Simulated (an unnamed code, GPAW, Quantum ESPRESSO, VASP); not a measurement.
**Code comparison for CrO2 (P4_2/mnm, 6 atoms in the cell)**

Self-consistent single point.

```yaml
crystal:
  lattice:
    - [4.45152, 0.00000, 0.00000]
    - [0.00000, 4.45152, 0.00000]
    - [0.00000, 0.00000, 2.94186]
  atoms:
    - { symbol: Cr, position: [0.00000, 0.00000, 0.50000] }
    - { symbol: Cr, position: [0.50000, 0.50000, 0.00000] }
    - { symbol: O, position: [0.19726, 0.19726, 0.00000] }
    - { symbol: O, position: [0.80274, 0.80274, 0.00000] }
    - { symbol: O, position: [0.30274, 0.69726, 0.50000] }
    - { symbol: O, position: [0.69726, 0.30274, 0.50000] }
```
(The runs started spin-polarised and ended ferromagnetic.)

Shared settings, as the unnamed code writes them: kpoints.mp_grid.grid = 4 4 5; scf.occupations.method = fermi_dirac; scf.occupations.width = 0.0073 Ry. Potentials and cutoffs stand in the table.

```json
[
 {"code": "unnamed code", "model": "PBE, PAW files", "pressure (GPa)": "-3.16", "largest force (eV/Å)": "0.128", "size of the net moment (μB/atom)": "0.67", "cutoff": "30.9 Ry"},
 {"code": "VASP", "model": "PBE, VASP's PBE PAW potentials (set 64)", "pressure (GPa)": "-9.46", "largest force (eV/Å)": "0.116", "size of the net moment (μB/atom)": "0.67", "cutoff": "400 eV"},
 {"code": "GPAW", "model": "PBE, GPAW PAW datasets PBE (gpaw-data 1.0.1)", "pressure (GPa)": "–", "largest force (eV/Å)": "0.098", "size of the net moment (μB/atom)": "0.67", "cutoff": "950 eV"},
 {"code": "Quantum ESPRESSO", "model": "PBE, PseudoDojo standard norm-conserving (PBE) pseudopotentials", "pressure (GPa)": "-2.87", "largest force (eV/Å)": "0.129", "size of the net moment (μB/atom)": "0.67", "cutoff": "95 Ry"}
]
```

A dash marks a value that a program does not give, or that is left out as unsure.

On the unnamed code's run: the magnetic order is the one reached from the spin-polarised start; others were not searched systematically.

The spread over the programs that give each value: pressure within 6.59 GPa; largest force within 0.031 eV/Å; size of the net moment within 0.00 μB/atom.

The unnamed code's pressure is given at a fixed set of plane waves, as the other plane-wave codes print theirs; with its correction for the finite basis it is -2.64 GPa (the shift of 0.52 GPa shows how far the cutoff is from converged). The pressure of GPAW is left out: its cutoff lies under the one at which its stress was checked. In the pressure, VASP (by 6.30) lies more than 1 GPa from the median of the plane-wave programs.

On the base mesh (5 5 7) the same programs gave: the unnamed code pressure -3.18 GPa; Quantum ESPRESSO pressure -2.90 GPa; VASP pressure -9.42 GPa.

VASP's run is marked for a possible Pulay error in its stress at this cutoff; no cutoff test was made.

The starting cell comes from a database of computed structures (which also holds hypothetical and non-ambient phases and stackings), without a prior relaxation at this level. Its lattice was rescaled by a random factor within 2.5 % of one.

Left out of this page: FLEUR and SIESTA (not drawn, or without a comparable value).

Keys are those of the unnamed code.
